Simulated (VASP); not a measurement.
## XPS shifts in Ta3W7

Which atoms of Ta3W7 bind their core electrons more tightly, and does the hole change the order?

Method: LDA; plane waves and PAW (Ta_pv, W), in the first sound run; inputs show where later runs differ, in VASP 6.6.1.

## (1) The starting structure

The cell holds 20 atoms: 6 Ta and 14 W. Its edges and angles: a = 6.340 Å, b = 6.340 Å, c = 20.340 Å, α = 90.0°, β = 90.0°, γ = 90.0°. It derives from W. Ta replaces host atoms (three quarters in the top layer, both faces). Regions: layer 1, 4 atoms (1 W and 3 Ta); layer 2, 4 atoms (4 W); layer 3, 4 atoms (4 W); other layers, 8 atoms (5 W and 3 Ta). Vacuum lies along c.

## (2) Relaxation

The free atoms are relaxed first inside the given cell, which is kept (ISIF = 0), since local probes depend on the positions.

The input, INCAR:

```
SYSTEM = Ta3W7
PREC = Normal
ENCUT = 330
EDIFF = 1E-05
NELM = 100
ISMEAR = 0
SIGMA = 0.1
LREAL = Auto
ALGO = Fast
GGA = CA
NBANDS = 95
LASPH = .TRUE.
LWAVE = .FALSE.
LCHARG = .FALSE.
NCORE = 8
IBRION = 2
NSW = 50
ISIF = 0
EDIFFG = -0.05
```

The input, POSCAR:

```
Ta3W7
1.0
    6.3400000000      0.0000000000      0.0000000000
    0.0000000000      6.3400000000      0.0000000000
    0.0000000000      0.0000000000     20.3400000000
Ta W
6 14
Selective dynamics
Direct
    0.0000000000      0.0000000000      0.6558505410  T T T
    0.5000000000      0.0000000000      0.6558505410  T T T
    0.0000000000      0.5000000000      0.6558505410  T T T
    0.0000000000      0.0000000000      0.3441494590  T T T
    0.5000000000      0.0000000000      0.3441494590  T T T
    0.0000000000      0.5000000000      0.3441494590  T T T
    0.5000000000      0.5000000000      0.6558505410  T T T
    0.2500000000      0.2500000000      0.5779252700  T T T
    0.7500000000      0.2500000000      0.5779252700  T T T
    0.2500000000      0.7500000000      0.5779252700  T T T
    0.7500000000      0.7500000000      0.5779252700  T T T
    0.0000000000      0.0000000000      0.5000000000  F F F
    0.5000000000      0.0000000000      0.5000000000  F F F
    0.0000000000      0.5000000000      0.5000000000  F F F
    0.5000000000      0.5000000000      0.5000000000  F F F
    0.2500000000      0.2500000000      0.4220747300  T T T
    0.7500000000      0.2500000000      0.4220747300  T T T
    0.2500000000      0.7500000000      0.4220747300  T T T
    0.7500000000      0.7500000000      0.4220747300  T T T
    0.5000000000      0.5000000000      0.3441494590  T T T
```

The input, KPOINTS:

```
Automatic mesh
0
Gamma
3 3 1
0 0 0
```

PAW data sets: Ta_pv and W (PBE family, release 64).

The run is started by

```bash
$ mpirun -np 8 vasp_std
```

Planned after this: initial state; core hole, atom W7; core hole, atom W8; core hole, atom Ta3; core hole, atom Ta2; summary. Settings of the main run: atom W7, PAW datasets (W, Ta_pv, W), PAW release PBE 64, 3×3×1 k-mesh, ENCUT 330 eV, ISMEAR 0, SIGMA 0.1 eV.

Before running: what should come out for the W8 4f (layer 2), from W7?

Against W7, W8 is shifted by -0.15 eV in the initial state and by +0.21 eV with the hole, a change of sign (energies extrapolated to zero smearing). Ta2 has the level of the reference atom in both states, as equivalent sites do. Only these atoms were given a hole, so other sites aren't ranked.

- W8 4f (layer 2), from W7: initial state -0.15 eV, final state +0.21 eV

The difference of the two pictures holds the screening of the hole, but also the cell's limits: holes repeat 6.3 Å apart, and the electron from the core stays in the cell. Cell size, mesh and smearing weren't varied between the hole runs, and no dipole correction was applied to the slab. The other core electrons are frozen, spin-orbit splitting and multiplets are absent, and only shifts between atoms of one element are meaningful. Not tabulated here, as repeats of values shown or as unfit to read for their mesh, reference level or band range: core levels (core hole).

Wall times in the study that this comes from, which may hold more runs than are used here (VASP, LDA, Ta3W7, 20 atoms, k-mesh 3×3×1, cutoff 330 eV), all on 8 MPI ranks of AMD EPYC 9R45 (Zen 5), shared host:

| run | runs | wall time |
| --- | --- | --- |
| relaxation of atoms | 1 | 35 s |
| SCF | 1 | 11 s |
| SCF, with a core hole | 4 | 11 to 15 s each |

[Lines on the potential files, build, host, timing and source positions are cut from VASP's logs without a mark.]

[Logs are printed without paths, hosts, clocks, repeated set-up lines and the standing remarks that a program may print on its own settings, such as how far it seeks lower states.]

[Hosts, paths, dates, database ids (printed as entryN), source tags and the programs' standing remarks are cut or masked in the printed files.]
